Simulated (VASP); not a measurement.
# TePbF6 (Fm-3m) in VASP: single point with r2SCAN

Aim: the single point of TePbF6 with r2SCAN.

All numbers are computed with VASP 6.6.1; they aren't measurements. Logs are shortened: lines on timing, memory, paths and dates and some standing lists are left out, and cuts for length are marked.

### Step 1. The structure

It takes space group Fm-3m (No. 225, cubic). The conventional cell has a = 8.680 Å, b = 8.680 Å, c = 8.680 Å, α = 90.00°, β = 90.00°, γ = 90.00°. F (site symmetry 4mm) is surrounded by 1 Te at 2.17 Å and 1 Pb at 2.17 Å. Around Te (site symmetry m-3m) lie 6 F at 2.17 Å. Pb (site symmetry m-3m) has 6 F at 2.17 Å as nearest neighbours.

The cell was built by a generator and needn't be a form met in nature.

### Step 2. Single point, r2SCAN

The input, POSCAR:

```
TePbF6
1.0
    0.0000000000      4.3402270000      4.3402270000
    4.3402270000      0.0000000000      4.3402270000
    4.3402270000      4.3402270000      0.0000000000
F Te Pb
6 1 1
Direct
    0.7500000000      0.2500000000      0.2500000000
    0.2500000000      0.7500000000      0.2500000000
    0.2500000000      0.7500000000      0.7500000000
    0.7500000000      0.2500000000      0.7500000000
    0.2500000000      0.2500000000      0.7500000000
    0.7500000000      0.7500000000      0.2500000000
    0.5000000000      0.5000000000      0.5000000000
    0.0000000000      0.0000000000      0.0000000000
```

The input, INCAR.step1:

```
SYSTEM = TePbF6
PREC = Accurate
ENCUT = 520
ISMEAR = 0
SIGMA = 0.0937
LREAL = .False.
LASPH = .True.
NELM = 100
NBANDS = 41
GGA = PE
ALGO = Normal
EDIFF = 1E-4
LWAVE = .True.
LCHARG = .False.
```

The input, INCAR.step2:

```
SYSTEM = TePbF6
PREC = Accurate
ENCUT = 520
EDIFF = 1E-6
ISMEAR = 0
SIGMA = 0.0937
LREAL = .False.
LASPH = .True.
NELM = 100
ALGO = Normal
ISIF = 2
LWAVE = .False.
LCHARG = .True.
METAGGA = R2SCAN
LMIXTAU = .True.
LELF = .True.
LVHAR = .True.
NBANDS = 41
ISTART = 1
```

The input, KPOINTS:

```
regular mesh
0
Gamma
  5 5 5
  0 0 0
```

Potentials or basis: VASP PAW PBE potentials, release 64 (F, Te, Pb_d).

On the command line:

```
$ cat potpaw_PBE.64/F/POTCAR potpaw_PBE.64/Te/POTCAR potpaw_PBE.64/Pb_d/POTCAR > POTCAR
$ cp INCAR.step1 INCAR
$ mpirun -np 1 vasp_std > vasp.out
$ cp INCAR.step2 INCAR
$ mpirun -np 1 vasp_std > vasp.out
```

OUTCAR:

```text
SYSTEM = TePbF6
   PREC = Accurate
   ENCUT = 520
   EDIFF = 1E-6
   ISMEAR = 0
   LREAL = .False.
   LASPH = .True.
   NELM = 100
   ISIF = 2
   METAGGA = R2SCAN
   ISTART = 1

 ion  position               nearest neighbor table
   1  0.750  0.250  0.250-   7 2.17   8 2.17
   2  0.250  0.750  0.250-   7 2.17   8 2.17
   3  0.250  0.750  0.750-   7 2.17   8 2.17
   4  0.750  0.250  0.750-   7 2.17   8 2.17
   5  0.250  0.250  0.750-   7 2.17   8 2.17
   6  0.750  0.750  0.250-   7 2.17   8 2.17
   7  0.500  0.500  0.500-   1 2.17   2 2.17   3 2.17   4 2.17   5 2.17   6 2.17
   8  0.000  0.000  0.000-   1 2.17   2 2.17   3 2.17   4 2.17   5 2.17   6 2.17

  LATTYP: Found a face centered cubic cell.
 ALAT       =     8.6804540000

  Lattice vectors:

 A1 = (   0.0000000000,   4.3402270000,   4.3402270000)
 A2 = (   4.3402270000,   0.0000000000,   4.3402270000)
 A3 = (   4.3402270000,   4.3402270000,   0.0000000000)

Analysis of symmetry for initial positions (statically):
=====================================================================
 Subroutine PRICEL returns:
 Original cell was already a primitive cell.

 Routine SETGRP: Setting up the symmetry group for a
 face centered cubic supercell.

 Subroutine GETGRP returns: Found 48 space group operations
 (whereof 48 operations were pure point group operations)
 out of a pool of 48 trial point group operations.

The static configuration has the point symmetry O_h .

Analysis of symmetry for dynamics (positions and initial velocities):
=====================================================================
 Subroutine PRICEL returns:
 Original cell was already a primitive cell.

 Routine SETGRP: Setting up the symmetry group for a
 face centered cubic supercell.

 Subroutine GETGRP returns: Found 48 space group operations
 (whereof 48 operations were pure point group operations)
 out of a pool of 48 trial point group operations.

The dynamic configuration has the point symmetry O_h .

 Subroutine INISYM returns: Found 48 space group operations
 (whereof 48 operations are pure point group operations),
 and found     1 'primitive' translations

----------------------------------------------------------------------------------------

                                     Primitive cell

  volume of cell :     163.5187

  direct lattice vectors                    reciprocal lattice vectors
     0.000000000  4.340227000  4.340227000    -0.115201348  0.115201348  0.115201348
     4.340227000  0.000000000  4.340227000     0.115201348 -0.115201348  0.115201348
     4.340227000  4.340227000  0.000000000     0.115201348  0.115201348 -0.115201348

  length of vectors
     6.138007887  6.138007887  6.138007887     0.199534587  0.199534587  0.199534587

  position of ions in fractional coordinates (direct lattice)
     0.750000000  0.250000000  0.250000000
     0.250000000  0.750000000  0.250000000
     0.250000000  0.750000000  0.750000000
     0.750000000  0.250000000  0.750000000
     0.250000000  0.250000000  0.750000000
     0.750000000  0.750000000  0.250000000
     0.500000000  0.500000000  0.500000000
     0.000000000  0.000000000  0.000000000

  ion indices of the primitive-cell ions
   primitive index   ion index
                 1           1
                 2           2
                 3           3
                 4           4
                 5           5
                 6           6
                 7           7
                 8           8

----------------------------------------------------------------------------------------

 KPOINTS: regular mesh

Automatic generation of k-mesh.
 Grid dimensions read from file:
 generate k-points for:    5    5    5

 Generating k-lattice:

  Cartesian coordinates                     Fractional coordinates (reciprocal lattice)
    -0.023040270  0.023040270  0.023040270     0.200000000  0.000000000  0.000000000
     0.023040270 -0.023040270  0.023040270     0.000000000  0.200000000  0.000000000
     0.023040270  0.023040270 -0.023040270     0.000000000  0.000000000  0.200000000

  Length of vectors
     0.039906917  0.039906917  0.039906917

  Shift w.r.t. Gamma in fractional coordinates (k-lattice)
     0.000000000  0.000000000  0.000000000

 Subroutine IBZKPT returns following result:
 ===========================================

 Found     10 irreducible k-points:

 Following reciprocal coordinates:
            Coordinates               Weight
  0.000000  0.000000  0.000000      1.000000
  0.200000  0.000000  0.000000      8.000000
  0.400000  0.000000  0.000000      8.000000
  0.200000  0.200000  0.000000      6.000000
  0.400000  0.200000  0.000000     24.000000
 -0.400000  0.200000  0.000000     24.000000
 -0.200000  0.200000  0.000000     12.000000
  0.400000  0.400000  0.000000      6.000000
 -0.400000  0.400000  0.000000     12.000000
 -0.400000  0.400000  0.200000     24.000000
   k-points           NKPTS =     10   k-points in BZ     NKDIM =     10   number of bands    NBANDS=     41
   number of dos      NEDOS =    301   number of ions     NIONS =      8
   total plane-waves  NPLWV = 110592
   dimension x,y,z NGX =    48 NGY =   48 NGZ =   48
   dimension x,y,z NGXF=    96 NGYF=   96 NGZF=   96
   ions per type =               6   1   1
   NGX,Y,Z   is equivalent  to a cutoff of  13.00, 13.00, 13.00 a.u.
   NGXF,Y,Z  is equivalent  to a cutoff of  26.00, 26.00, 26.00 a.u.
 SYSTEM =  TePbF6
   PREC   = accura    normal or accurate (medium, high low for compatibility)
   ISTART =      1    job   : 0-new  1-cont  2-samecut
   ICHARG =      0    charge: 1-file 2-atom 10-const
   ISPIN  =      1    spin polarized calculation?
   LNONCOLLINEAR =      F non collinear calculations
   LSORBIT =      F    spin-orbit coupling
   LASPH  =      T    aspherical Exc in radial PAW
   ENCUT  =  520.0 eV  38.22 Ry    6.18 a.u.  11.41 11.41 11.41*2*pi/ulx,y,z
   NELM   =    100;   NELMIN=  2; NELMDL=  0     # of ELM steps
   EDIFF  = 0.1E-05   stopping-criterion for ELM
   LREAL  =      F    real-space projection
   EDIFFG = 0.1E-04   stopping-criterion for IOM
   NSW    =      0    number of steps for IOM
   IBRION =     -1    ionic relax: 0-MD 1-quasi-New 2-CG
   NFREE  =      0    steps in history (QN), initial steepest desc. (CG)
   ISIF   =      2    stress and relaxation
   ISYM   =      2    0-nonsym 1-usesym 2-fastsym
   POTIM  = 0.5000    time-step for ionic-motion
   TEBEG  =    0.0;   TEEND  =   0.0 temperature during run
   PSTRESS=    0.0 pullay stress
   NELECT =      62.0000    total number of electrons
   NUPDOWN=      -1.0000    fix difference up-down
   EMIN   =  10.00;   EMAX   =-10.00  energy-range for DOS
   EFERMI =   0.00;   METHOD = LEGACY
   ISMEAR =     0;   SIGMA  =   0.09  broadening in eV -4-tet -1-fermi 0-gaus
   EFERMI_NEDOS =   21; number of points for ismear=-14 and -15
   IALGO  =     38    algorithm
   IMIX   =      4    mixing-type and parameters
     AMIX     =   0.40;   BMIX     =  1.00
     AMIX_MAG =   1.60;   BMIX_MAG =  1.00
  volume/ion in A,a.u.               =      20.44       137.93
  Fermi-wavevector in a.u.,A,eV,Ry     =   1.184903  2.239143 19.102527  1.403996
  Thomas-Fermi vector in A             =   2.321108
   LORBIT       =      0    0 simple, 1 ext, 2 COOP (PROOUT), +10 PAW based schemes
   METAGGA = R2SCAN    functional components
   LHFCALC =     F    Hartree Fock is set to
   AEXX    =    0.0000 exact exchange contribution
   IVDW    =     0    specifies the selected vdW correction
   LEPSILON=     F    determine dielectric tensor
   LRPA    =     F    only Hartree local field effects (RPA)
 non-spin polarized calculation
 Gauss-broadening in eV      SIGMA  =   0.09
  energy-cutoff  :      520.00
  volume of cell :      163.52
 maximum number of plane-waves:      4477
 NGX is ok and might be reduce to    48
   NGX = 23   NGY = 23   NGZ = 23

 number of electron      61.9999947 magnetization

 Free energy of the ion-electron system (eV)
  ---------------------------------------------------
  ext. energy  EPLUGINS =         0.00000000
  ---------------------------------------------------
  free energy    TOTEN  =      -116.50775505 eV

  energy without entropy =     -116.50775505  energy(sigma->0) =     -116.50775505

 E-fermi :   2.4628     XC(G=0):  -8.0149

 val. band max:        2.1121574721   @ k =   0.0000   0.0000   0.0000
 cond. band min:       2.8266202577   @ k =   0.0000   0.0000   0.0000
 fundamental gap:      0.7144627856
 Fermi energy:         2.4627788558

 k-point     1 :       0.0000    0.0000    0.0000
  band No.  band energies     occupation
      1     -24.6974      2.00000
      2     -24.2193      2.00000
      3     -24.2193      2.00000
      4     -24.2193      2.00000
      5     -24.1531      2.00000
      6     -24.1531      2.00000
[... 33 lines left out ...]
     40      10.5445      0.00000
     41      10.5447      0.00000

 k-point     2 :       0.2000    0.0000    0.0000
  band No.  band energies     occupation
      1     -24.6570      2.00000
      2     -24.2654      2.00000
      3     -24.2498      2.00000
      4     -24.2498      2.00000
      5     -24.1207      2.00000
      6     -24.1207      2.00000
[... 33 lines left out ...]
     40      10.6581      0.00000
     41      10.6584      0.00000

 k-point     3 :       0.4000    0.0000    0.0000
  band No.  band energies     occupation
      1     -24.5555      2.00000
      2     -24.3772      2.00000
      3     -24.2798      2.00000
      4     -24.2798      2.00000
      5     -24.0885      2.00000
      6     -24.0885      2.00000
[... 259 lines left out ...]
      2     -24.3245      2.00000
      3     -24.2508      2.00000
      4     -24.2238      2.00000
      5     -24.1822      2.00000
      6     -24.1200      2.00000
[... 33 lines left out ...]
     40      10.0304      0.00000
     41      11.4116      0.00000

 k-point    10 :      -0.4000    0.4000    0.2000
  band No.  band energies     occupation
      1     -24.5585      2.00000
      2     -24.3603      2.00000
      3     -24.2590      2.00000
      4     -24.2220      2.00000
      5     -24.1687      2.00000
      6     -24.1027      2.00000
[... 33 lines left out ...]
     40      10.4074      0.00000
     41      11.1436      0.00000

------------------------ aborting loop because EDIFF is reached ----------------------------------------

  FORCE on cell =-STRESS in cart. coord.  units (eV):
  Direction    XX          YY          ZZ          XY          YZ          ZX
  --------------------------------------------------------------------------------------
  -------------------------------------------------------------------------------------
  Total        6.4166881      6.4166881      6.4166881     -0.0000000      0.0000000     -0.0000000
  in kB       62.8715527     62.8715527     62.8715527     -0.0000000      0.0000000     -0.0000000
  external PRESSURE =      62.8715527 kB  Pullay stress =       0.0000000 kB

 VOLUME and BASIS-vectors are now :
 -----------------------------------------------------------------------------
  energy-cutoff  :      520.00
  volume of cell :      163.52
      direct lattice vectors                 reciprocal lattice vectors
     0.000000000  4.340227000  4.340227000    -0.115201348  0.115201348  0.115201348
     4.340227000  0.000000000  4.340227000     0.115201348 -0.115201348  0.115201348
     4.340227000  4.340227000  0.000000000     0.115201348  0.115201348 -0.115201348

 POSITION                                       TOTAL-FORCE (eV/Angst)
 -----------------------------------------------------------------------------------
      2.17011      4.34023      4.34023         2.893005      0.000000      0.000000
      4.34023      2.17011      4.34023        -0.000000      2.893005      0.000000
      6.51034      4.34023      4.34023        -2.893005      0.000000      0.000000
      4.34023      6.51034      4.34023        -0.000000     -2.893005      0.000000
      4.34023      4.34023      2.17011        -0.000000      0.000000      2.893005
      4.34023      4.34023      6.51034        -0.000000      0.000000     -2.893005
      4.34023      4.34023      4.34023        -0.000000      0.000000      0.000000
      0.00000      0.00000      0.00000        -0.000000      0.000000      0.000000
 -----------------------------------------------------------------------------------
    total drift:                                0.000000     -0.000000     -0.000000

  FREE ENERGIE OF THE ION-ELECTRON SYSTEM (eV)
  ---------------------------------------------------
  free  energy   TOTEN  =      -116.5077550506 eV

  energy  without entropy=     -116.5077550499  energy(sigma->0) =     -116.50775505
```

Run time: 4.5 min. Hardware: 1 thread of Intel Xeon Platinum 8375C at 2.90GHz (Ice Lake), shared host; peak memory 0.4 GiB.

Results:

```
Free energy            : -116.5078 eV
Pressure               : 6.3 GPa
Band gap on the k mesh : 0.71 eV, direct
```

Caveat: the PAW data sets were made with another functional, which shifts forces and pressure a little; spin-orbit coupling is left out, which as a rule narrows the gap of such compounds by several tenths of an eV; an odd mesh through Γ misses points on the zone boundary, where band edges often lie.
